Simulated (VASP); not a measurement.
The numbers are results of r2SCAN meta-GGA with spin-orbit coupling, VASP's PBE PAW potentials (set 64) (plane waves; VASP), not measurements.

A VASP calculation is set up with these files.

### POSCAR
```
PbO
1
    3.9966200810     0.0000000000     0.0000000000
    0.0000000000     3.9966200810     0.0000000000
    0.0000000000     0.0000000000     5.2615356175
Pb O
2 2
Direct
  0.5000000000   0.0000000000   0.7737347252
  0.0000000000   0.5000000000   0.2262652748
  0.5000000000   0.5000000000   0.0000000000
  0.0000000000   0.0000000000   0.0000000000
```

**INCAR**
```
ALGO = Normal
EDIFF = 1E-6
ENCUT = 520
GGA_COMPAT = .False.
ISMEAR = 0
LASPH = .True.
LCHARG = .False.
LMAXMIX = 4
LMIXTAU = .True.
LREAL = .False.
LSORBIT = .True.
LWAVE = .False.
MAGMOM = 12*0
METAGGA = R2SCAN
NELM = 100
PREC = Accurate
SIGMA = 0.05
SYSTEM = PbO
```

**KPOINTS**
```
Automatic mesh
0
Gamma
  5 5 4
```

File KPOINTS_OPT:
```
k-points along high-symmetry lines
5
Line-mode
Reciprocal
  0.000000   0.000000   0.000000 ! GAMMA
  0.000000   0.500000   0.000000 ! X

  0.000000   0.500000   0.000000 ! X
  0.500000   0.500000   0.000000 ! M

  0.500000   0.500000   0.000000 ! M
  0.000000   0.000000   0.000000 ! GAMMA

  0.000000   0.000000   0.000000 ! GAMMA
  0.000000   0.000000   0.500000 ! Z

  0.000000   0.000000   0.500000 ! Z
  0.000000   0.500000   0.500000 ! R

  0.000000   0.500000   0.500000 ! R
  0.500000   0.500000   0.500000 ! A

  0.500000   0.500000   0.500000 ! A
  0.000000   0.000000   0.500000 ! Z

  0.000000   0.500000   0.000000 ! X
  0.000000   0.500000   0.500000 ! R

  0.500000   0.500000   0.000000 ! M
  0.500000   0.500000   0.500000 ! A
```

POTCAR, in this order: Pb_d O (PBE.64 set). Program: vasp_ncl.

Output

OSZICAR:
```
       N       E                     dE             d eps       ncg     rms          rms(c)
DAV:   1     0.441841914672E+03    0.44184E+03   -0.19401E+04  1728   0.200E+03
DAV:   2    -0.437818329263E+02   -0.48562E+03   -0.46746E+03  1744   0.563E+02
DAV:   3    -0.138540370581E+03   -0.94759E+02   -0.89773E+02  2344   0.266E+02
DAV:   4    -0.145699431156E+03   -0.71591E+01   -0.70892E+01  2328   0.745E+01
DAV:   5    -0.145861760776E+03   -0.16233E+00   -0.16217E+00  2272   0.132E+01    0.110E+01
DAV:   6    -0.131037795079E+03    0.14824E+02   -0.17825E+01  2544   0.637E+01    0.350E+00
DAV:   7    -0.129477851313E+03    0.15599E+01   -0.29583E+00  2008   0.135E+01    0.231E+00
DAV:   8    -0.132680226204E+03   -0.32024E+01   -0.12702E+00  2472   0.145E+01    0.571E-01
DAV:   9    -0.130060055416E+03    0.26202E+01   -0.55334E-01  1904   0.717E+00    0.501E-01
DAV:  10    -0.130159816975E+03   -0.99762E-01   -0.17468E-01  2208   0.414E+00    0.245E-01
DAV:  11    -0.130209956414E+03   -0.50139E-01   -0.27451E-02  2296   0.165E+00    0.171E-01
DAV:  12    -0.130209183549E+03    0.77287E-03   -0.23282E-02  1736   0.137E+00    0.174E-01
DAV:  13    -0.130235544979E+03   -0.26361E-01   -0.98137E-03  2136   0.894E-01    0.421E-02
DAV:  14    -0.130235547254E+03   -0.22751E-05   -0.18421E-03  2912   0.351E-01    0.501E-02
DAV:  15    -0.130235890668E+03   -0.34341E-03   -0.65951E-04  2024   0.279E-01    0.442E-02
DAV:  16    -0.130236087278E+03   -0.19661E-03   -0.16011E-04  2744   0.111E-01    0.106E-02
DAV:  17    -0.130236176834E+03   -0.89557E-04   -0.43355E-05  2000   0.667E-02    0.576E-03
DAV:  18    -0.130236167379E+03    0.94555E-05   -0.88723E-06  2272   0.330E-02    0.258E-03
DAV:  19    -0.130236174247E+03   -0.68684E-05   -0.23091E-06  1528   0.165E-02    0.751E-04
DAV:  20    -0.130236177096E+03   -0.28487E-05   -0.92161E-07  1224   0.108E-02    0.505E-04
DAV:  21    -0.130236177200E+03   -0.10443E-06   -0.22905E-07  1104   0.649E-03
   1 F= -.13023618E+03 E0= -.13023618E+03  d E =-.159548E-15  mag=    -0.0000     0.0000    -0.0000
       N       E                     dE             ncg
       N       E                     dE             ncg
       N       E                     dE             ncg
```

File OUTCAR:
```
------------------------ aborting loop because EDIFF is reached ----------------------------------------
  FORCE on cell =-STRESS in cart. coord.  units (eV):
  Direction    XX          YY          ZZ          XY          YZ          ZX
  --------------------------------------------------------------------------------------
  Total       -0.1062017     -0.1062017      0.0221694      0.0000000     -0.0000000      0.0000000
  in kB       -2.0246206     -2.0246206      0.4226359      0.0000000     -0.0000000      0.0000000
  external PRESSURE =      -1.2088684 kB  Pullay stress =       0.0000000 kB
  volume of cell :       84.04
      direct lattice vectors                 reciprocal lattice vectors
     3.996620081  0.000000000  0.000000000     0.250211424  0.000000000  0.000000000
     0.000000000  3.996620081  0.000000000     0.000000000  0.250211424  0.000000000
     0.000000000  0.000000000  5.261535617     0.000000000  0.000000000  0.190058582
 POSITION                                       TOTAL-FORCE (eV/Angst)
 -----------------------------------------------------------------------------------
      1.99831      0.00000      4.07103        -0.000000     -0.000000     -0.005534
      0.00000      1.99831      1.19050         0.000000      0.000000      0.005534
      1.99831      1.99831      0.00000         0.000000      0.000000      0.000000
      0.00000      0.00000      0.00000         0.000000     -0.000000      0.000000
 -----------------------------------------------------------------------------------
    total drift:                                0.000000      0.000000      0.000000
  FREE ENERGIE OF THE ION-ELECTRON SYSTEM (eV)
  ---------------------------------------------------
  free  energy   TOTEN  =      -130.2361772001 eV

  energy  without entropy=     -130.2361772001  energy(sigma->0) =     -130.23617720

 Ion:    1  E_soc:     -0.7357435

 Ion:    2  E_soc:     -0.7357435

 Ion:    3  E_soc:     -0.0009094

 Ion:    4  E_soc:     -0.0009094
```
(Selected blocks of OUTCAR.)

File OUTCAR:
```
 val. band max:        4.3256432819   @ k =   0.0000   0.0000   0.0000

 cond. band min:       6.4570378085   @ k =   0.0000   0.0000   0.5000


 Fermi energy:         4.5911659670

 k-point     1 :       0.0000    0.0000    0.0000
  band No.  band energies     occupation
      1     -15.0274      1.00000
      2     -15.0274      1.00000
      3     -14.6171      1.00000
      4     -14.6171      1.00000
      5     -13.5545      1.00000
      6     -13.5545      1.00000
      7     -13.5470      1.00000
      8     -13.5470      1.00000
      9     -13.5004      1.00000
     10     -13.5004      1.00000
     11     -12.7636      1.00000
     12     -12.7636      1.00000
     13     -11.1011      1.00000
     14     -11.1011      1.00000
     15     -10.9881      1.00000
     16     -10.9881      1.00000
     17     -10.9740      1.00000
     18     -10.9740      1.00000
     19     -10.9658      1.00000
     20     -10.9658      1.00000
     21     -10.8670      1.00000
     22     -10.8670      1.00000
     23     -10.1647      1.00000
     24     -10.1647      1.00000
     25      -3.0324      1.00000
     26      -3.0324      1.00000
     27      -2.2123      1.00000
     28      -2.2123      1.00000
     29      -0.1647      1.00000
     30      -0.1647      1.00000
     31       0.1550      1.00000
     32       0.1550      1.00000
     33       2.4707      1.00000
     34       2.4707      1.00000
     35       2.5421      1.00000
     36       2.5421      1.00000
     37       2.6540      1.00000
     38       2.6540      1.00000
     39       4.3256      1.00000
     40       4.3256      1.00000
     41       6.7728      0.00000
     42       6.7728      0.00000
     43       8.9493      0.00000
     44       8.9493      0.00000
     45      10.1748      0.00000
     46      10.1748      0.00000
     47      10.8771      0.00000
     48      10.8924      0.00000

 k-point     2 :       0.2000    0.0000    0.0000
  band No.  band energies     occupation
...
```

The compound is PbO in the litharge structure. It was relaxed first, which changed the volume by +6 %. The band edges printed above are those of the 5 × 5 × 4 mesh, which misses M. Along the high-symmetry lines the conduction band minimum lies at M, at 6.07 eV, so the gap is indirect (Γ to M) and 1.74 eV.
